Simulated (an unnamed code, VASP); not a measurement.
## One calculation of SiSO, two programs

```xyz
3
Lattice="2.9345 0.0000 0.0000 -1.4672 2.5413 0.0000 0.0000 0.0000 28.7492" Properties=species:S:1:pos:R:3 pbc="T T T"
Si    0.0000    1.6942    9.1555
O     1.4672    0.8471   10.1701
S     1.4672    0.8471    7.6744
```

Alike in both runs: task single point; functional r2SCAN; k mesh 12 × 12 × 1; occupations fermi-dirac, width 0.02 eV; no spin polarisation.

|  | VASP | unnamed code |
| --- | --- | --- |
| version | VASP 6.6.1 | unnamed code |
| potentials or method | VASP PAW PBE potentials, release 64 (Si, O, S) | plane waves, PAW |
| plane-wave cutoff (eV) | 520 | 500 |
| valence electrons in the cell | 16 | 16 |

The unnamed code gave:

| Property | Result |
| --- | --- |
| rms of the force components (eV/Å) | 0.001 |

Problem. What did VASP give for the same quantities?

Solution. rms of the force components (eV/Å): 0.027.

Atom by atom the forces differ by 0.027 eV/Å (rms over components). The functional is the same, so the differences come from potentials, cutoffs and numerics.

Caveats: the PAW data sets were made with another functional, which shifts forces and pressure a little (VASP).

Run times:

- unnamed code: 12 s of wall time on 2 threads of an Arm Neoverse V1, started by `dft run input.yaml --threads 2 --pin off --max-ram 2764MiB --backend cpu --events-out ev --progress --plain --runs-dir out`.

Each time is that of a single run on a host shared with other jobs, which can slow it. A run may also have computed things that aren't shown. The unnamed code was a development build. These times show the scale of the cost.
